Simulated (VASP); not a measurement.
# BaPb (P6_3/mmc) in VASP: single point with PBE

Aim: the single point of BaPb with PBE.

Program: VASP 6.6.1. These are calculated values, not measurements. Logs are shortened: lines on timing, memory, paths and dates and some standing lists are left out, and cuts for length are marked.

**1. The cell of the first run**

The structure is hexagonal, space group P6_3/mmc (No. 194). Conventional cell: a = 4.317 Å, b = 4.317 Å, c = 10.895 Å, α = 90.00°, β = 90.00°, γ = 120.00°. Within 4.8 Å of Ba (site symmetry -3m) lie 6 Pb at 3.69 Å and 6 Ba at 4.32 Å. Pb (site symmetry -6m2) has 6 Ba at 3.69 Å and 6 Pb at 4.32 Å within 4.8 Å.

**2. Single point, PBE**

Contents of INCAR:

```
ALGO = Normal
EDIFF = 1E-6
ENCUT = 500
GGA = PE
GGA_COMPAT = False
ISIF = 2
ISMEAR = 0
LASPH = True
LCHARG = False
LREAL = False
LWAVE = False
NBANDS = 32
NELM = 120
PREC = Accurate
SIGMA = 0.1
```

Contents of KPOINTS:

```
k-points
0
Gamma
  12 12 6
```

Contents of POSCAR:

```
BaPb
1.0
    4.3168679042      0.0000000000      0.0000000000
   -2.1584339521      3.7385172698      0.0000000000
    0.0000000000      0.0000000000     10.8954743377
Ba Pb
2 2
Direct
    0.0000000000      0.0000000000      0.0000000000
    0.0000000000      0.0000000000      0.5000000000
    0.3333333333      0.6666666667      0.2500000000
    0.6666666667      0.3333333333      0.7500000000
```

Potentials or basis: VASP PAW PBE potentials, release 64 (Ba_sv, Pb_d).

Command:

```console
$ cat potpaw_PBE.64/Ba_sv/POTCAR potpaw_PBE.64/Pb_d/POTCAR > POTCAR
$ mpirun -np 1 vasp_std > vasp.out
```

OUTCAR:

```text
EDIFF = 1E-6
   ENCUT = 500
   GGA = PE
   ISIF = 2
   ISMEAR = 0
   LASPH = True
   LREAL = False
   NELM = 120
   PREC = Accurate

 ion  position               nearest neighbor table
   1  0.000  0.000  0.000-   3 3.69   4 3.69   3 3.69   4 3.69   4 3.69   3 3.69
   2  0.000  0.000  0.500-   3 3.69   4 3.69   3 3.69   4 3.69   4 3.69   3 3.69
   3  0.333  0.667  0.250-   1 3.69   2 3.69   1 3.69   2 3.69   1 3.69   2 3.69
   4  0.667  0.333  0.750-   1 3.69   2 3.69   1 3.69   2 3.69   1 3.69   2 3.69

  LATTYP: Found a hexagonal cell.
 ALAT       =     4.3168679042
 C/A-ratio  =     2.5239304467

  Lattice vectors:

 A1 = (   4.3168679042,   0.0000000000,   0.0000000000)
 A2 = (  -2.1584339521,   3.7385172698,   0.0000000000)
 A3 = (   0.0000000000,   0.0000000000,  10.8954743377)

Analysis of symmetry for initial positions (statically):
=====================================================================
 Subroutine PRICEL returns:
 Original cell was already a primitive cell.

 Routine SETGRP: Setting up the symmetry group for a
 hexagonal supercell.

 Subroutine GETGRP returns: Found 24 space group operations
 (whereof 12 operations were pure point group operations)
 out of a pool of 24 trial point group operations.

The static configuration has the point symmetry D_3d.
 The point group associated with its full space group is D_6h.

Analysis of symmetry for dynamics (positions and initial velocities):
=====================================================================
 Subroutine PRICEL returns:
 Original cell was already a primitive cell.

 Routine SETGRP: Setting up the symmetry group for a
 hexagonal supercell.

 Subroutine GETGRP returns: Found 24 space group operations
 (whereof 12 operations were pure point group operations)
 out of a pool of 24 trial point group operations.

The dynamic configuration has the point symmetry D_3d.
 The point group associated with its full space group is D_6h.

 Subroutine INISYM returns: Found 24 space group operations
 (whereof 12 operations are pure point group operations),
 and found     1 'primitive' translations

----------------------------------------------------------------------------------------

                                     Primitive cell

  volume of cell :     175.8386

  direct lattice vectors                    reciprocal lattice vectors
     4.316867904  0.000000000  0.000000000     0.231649432  0.133742862  0.000000000
    -2.158433952  3.738517270  0.000000000     0.000000000  0.267485724  0.000000000
     0.000000000  0.000000000 10.895474338     0.000000000  0.000000000  0.091781227

  length of vectors
     4.316867904  4.316867904 10.895474338     0.267485724  0.267485724  0.091781227

  position of ions in fractional coordinates (direct lattice)
     0.000000000  0.000000000  0.000000000
     0.000000000  0.000000000  0.500000000
     0.333333333  0.666666667  0.250000000
     0.666666667  0.333333333  0.750000000

  ion indices of the primitive-cell ions
   primitive index   ion index
                 1           1
                 2           2
                 3           3
                 4           4

----------------------------------------------------------------------------------------

 KPOINTS: k-points

Automatic generation of k-mesh.
 Grid dimensions read from file:
 generate k-points for:   12   12    6

 Generating k-lattice:

  Cartesian coordinates                     Fractional coordinates (reciprocal lattice)
     0.019304119  0.011145239  0.000000000     0.083333333 -0.000000000  0.000000000
     0.000000000  0.022290477  0.000000000     0.000000000  0.083333333  0.000000000
     0.000000000  0.000000000  0.015296871     0.000000000  0.000000000  0.166666667

  Length of vectors
     0.022290477  0.022290477  0.015296871

  Shift w.r.t. Gamma in fractional coordinates (k-lattice)
     0.000000000  0.000000000  0.000000000

 Subroutine IBZKPT returns following result:
 ===========================================

 Found     76 irreducible k-points:

 Following reciprocal coordinates:
            Coordinates               Weight
  0.000000  0.000000  0.000000      1.000000
  0.083333  0.000000  0.000000      6.000000
  0.166667  0.000000  0.000000      6.000000
  0.250000  0.000000  0.000000      6.000000
  0.333333 -0.000000  0.000000      6.000000
  0.416667  0.000000  0.000000      6.000000
[... 16 lines left out ...]
  0.250000  0.000000  0.166667     12.000000
  0.333333 -0.000000  0.166667     12.000000
 [... further k-points ...]
   k-points           NKPTS =     76   k-points in BZ     NKDIM =     76   number of bands    NBANDS=     32
   number of dos      NEDOS =    301   number of ions     NIONS =      4
   total plane-waves  NPLWV =  81920
   dimension x,y,z NGX =    32 NGY =   32 NGZ =   80
   dimension x,y,z NGXF=    64 NGYF=   64 NGZF=  160
   ions per type =               2   2
   NGX,Y,Z   is equivalent  to a cutoff of  12.32, 12.32, 12.21 a.u.
   NGXF,Y,Z  is equivalent  to a cutoff of  24.65, 24.65, 24.41 a.u.
 SYSTEM =  unknown system
   PREC   = accura    normal or accurate (medium, high low for compatibility)
   ISTART =      0    job   : 0-new  1-cont  2-samecut
   ICHARG =      2    charge: 1-file 2-atom 10-const
   ISPIN  =      1    spin polarized calculation?
   LNONCOLLINEAR =      F non collinear calculations
   LSORBIT =      F    spin-orbit coupling
   LASPH  =      T    aspherical Exc in radial PAW
   ENCUT  =  500.0 eV  36.75 Ry    6.06 a.u.   7.87  7.87 19.86*2*pi/ulx,y,z
   NELM   =    120;   NELMIN=  2; NELMDL= -5     # of ELM steps
   EDIFF  = 0.1E-05   stopping-criterion for ELM
   LREAL  =      F    real-space projection
   EDIFFG = 0.1E-04   stopping-criterion for IOM
   NSW    =      0    number of steps for IOM
   IBRION =     -1    ionic relax: 0-MD 1-quasi-New 2-CG
   NFREE  =      0    steps in history (QN), initial steepest desc. (CG)
   ISIF   =      2    stress and relaxation
   ISYM   =      2    0-nonsym 1-usesym 2-fastsym
   POTIM  = 0.5000    time-step for ionic-motion
   TEBEG  =    0.0;   TEEND  =   0.0 temperature during run
   PSTRESS=    0.0 pullay stress
   NELECT =      48.0000    total number of electrons
   NUPDOWN=      -1.0000    fix difference up-down
   EMIN   =  10.00;   EMAX   =-10.00  energy-range for DOS
   EFERMI =   0.00;   METHOD = LEGACY
   ISMEAR =     0;   SIGMA  =   0.10  broadening in eV -4-tet -1-fermi 0-gaus
   EFERMI_NEDOS =   21; number of points for ismear=-14 and -15
   IALGO  =     38    algorithm
   IMIX   =      4    mixing-type and parameters
     AMIX     =   0.40;   BMIX     =  1.00
     AMIX_MAG =   1.60;   BMIX_MAG =  1.00
  volume/ion in A,a.u.               =      43.96       296.65
  Fermi-wavevector in a.u.,A,eV,Ry     =   1.061982  2.006855 15.344728  1.127806
  Thomas-Fermi vector in A             =   2.197417
   LORBIT       =      0    0 simple, 1 ext, 2 COOP (PROOUT), +10 PAW based schemes
   GGA     = PE    functional components
   LHFCALC =     F    Hartree Fock is set to
   AEXX    =    0.0000 exact exchange contribution
   IVDW    =     0    specifies the selected vdW correction
   LEPSILON=     F    determine dielectric tensor
   LRPA    =     F    only Hartree local field effects (RPA)
 non-spin polarized calculation
 Gauss-broadening in eV      SIGMA  =   0.10
  energy-cutoff  :      500.00
  volume of cell :      175.84
 maximum number of plane-waves:      4500
 NGX is ok and might be reduce to    32
   NGX = 15   NGY = 15   NGZ = 39

 number of electron      48.0000006 magnetization

 Free energy of the ion-electron system (eV)
  ---------------------------------------------------
  ext. energy  EPLUGINS =         0.00000000
  ---------------------------------------------------
  free energy    TOTEN  =       -12.11905941 eV

  energy without entropy =      -12.09807863  energy(sigma->0) =      -12.10856902

 E-fermi :   3.3856     XC(G=0):  -8.5173

 val. band max:        3.3851296247   @ k =   0.4167   0.0833   0.0000
 cond. band min:       3.3880023162   @ k =   0.3333   0.1667   0.1667
 fundamental gap:      0.0028726915
 Fermi energy:         3.3856082124

 k-point     1 :       0.0000    0.0000    0.0000
  band No.  band energies     occupation
      1     -25.0152      2.00000
      2     -25.0135      2.00000
      3     -13.1909      2.00000
      4     -13.1909      2.00000
      5     -13.1889      2.00000
      6     -13.1889      2.00000
[... 24 lines left out ...]
     31       6.4649      0.00000
     32       6.4649      0.00000

 k-point     2 :       0.0833    0.0000    0.0000
  band No.  band energies     occupation
      1     -25.0123      2.00000
      2     -25.0106      2.00000
      3     -13.1909      2.00000
      4     -13.1895      2.00000
      5     -13.1884      2.00000
      6     -13.1866      2.00000
[... 24 lines left out ...]
     31       6.3780      0.00000
     32       6.8182      0.00000

 k-point     3 :       0.1667    0.0000    0.0000
  band No.  band energies     occupation
      1     -25.0044      2.00000
      2     -25.0029      2.00000
      3     -13.1912      2.00000
      4     -13.1909      2.00000
      5     -13.1816      2.00000
      6     -13.1800      2.00000
[... 24 lines left out ...]
     31       6.1452      0.00000
     32       7.1398      0.00000

 k-point     4 :       0.2500    0.0000    0.0000
  band No.  band energies     occupation
      1     -24.9935      2.00000
      2     -24.9922      2.00000
      3     -13.1932      2.00000
      4     -13.1915      2.00000
      5     -13.1724      2.00000
      6     -13.1711      2.00000
[... 654 lines left out ...]
     31       6.1931      0.00000
     32       6.8626      0.00000

 k-point    23 :       0.2500    0.0000    0.1667
  band No.  band energies     occupation
      1     -24.9935      2.00000
      2     -24.9923      2.00000
      3     -13.1931      2.00000
      4     -13.1916      2.00000
      5     -13.1723      2.00000
      6     -13.1712      2.00000
[... 24 lines left out ...]
     31       6.7013      0.00000
     32       6.8089      0.00000

 k-point    24 :       0.3333   -0.0000    0.1667
  band No.  band energies     occupation
      1     -24.9826      2.00000
      2     -24.9816      2.00000
      3     -13.1953      2.00000
      4     -13.1923      2.00000
      5     -13.1630      2.00000
      6     -13.1622      2.00000
[... 24 lines left out ...]
     31       6.6575      0.00000
     32       6.9412      0.00000

 [... further k-points ...]

------------------------ aborting loop because EDIFF is reached ----------------------------------------

  FORCE on cell =-STRESS in cart. coord.  units (eV):
  Direction    XX          YY          ZZ          XY          YZ          ZX
  --------------------------------------------------------------------------------------
  -------------------------------------------------------------------------------------
  Total        0.1997933      0.1997933      0.2773644     -0.0000000     -0.0000000      0.0000000
  in kB        1.8204437      1.8204437      2.5272430     -0.0000000     -0.0000000      0.0000000
  external PRESSURE =       2.0560434 kB  Pullay stress =       0.0000000 kB

 VOLUME and BASIS-vectors are now :
 -----------------------------------------------------------------------------
  energy-cutoff  :      500.00
  volume of cell :      175.84
      direct lattice vectors                 reciprocal lattice vectors
     4.316867904  0.000000000  0.000000000     0.231649432  0.133742862  0.000000000
    -2.158433952  3.738517270  0.000000000     0.000000000  0.267485724  0.000000000
     0.000000000  0.000000000 10.895474338     0.000000000  0.000000000  0.091781227

 POSITION                                       TOTAL-FORCE (eV/Angst)
 -----------------------------------------------------------------------------------
      0.00000      0.00000      0.00000        -0.000000      0.000000      0.000000
      0.00000      0.00000      5.44774        -0.000000      0.000000      0.000000
     -0.00000      2.49234      2.72387        -0.000000      0.000000      0.000000
      2.15843      1.24617      8.17161         0.000000      0.000000     -0.000000
 -----------------------------------------------------------------------------------
    total drift:                               -0.000000      0.000000      0.000000

  FREE ENERGIE OF THE ION-ELECTRON SYSTEM (eV)
  ---------------------------------------------------
  free  energy   TOTEN  =       -12.1190594057 eV

  energy  without entropy=      -12.0980786295  energy(sigma->0) =      -12.10856902
```

Run time: 5.1 min. Hardware: 1 thread of AMD EPYC 7R43 (Zen 3), shared host; peak memory 0.46 GiB.

Results:

```
Free energy            : -12.1191 eV
Pressure               : 0.2 GPa
Band gap on the k mesh : zero (bands 24 and 25 overlap by 1.99 eV)
```

Caveat: spin-orbit coupling is left out, which moves the levels of the heavy elements.
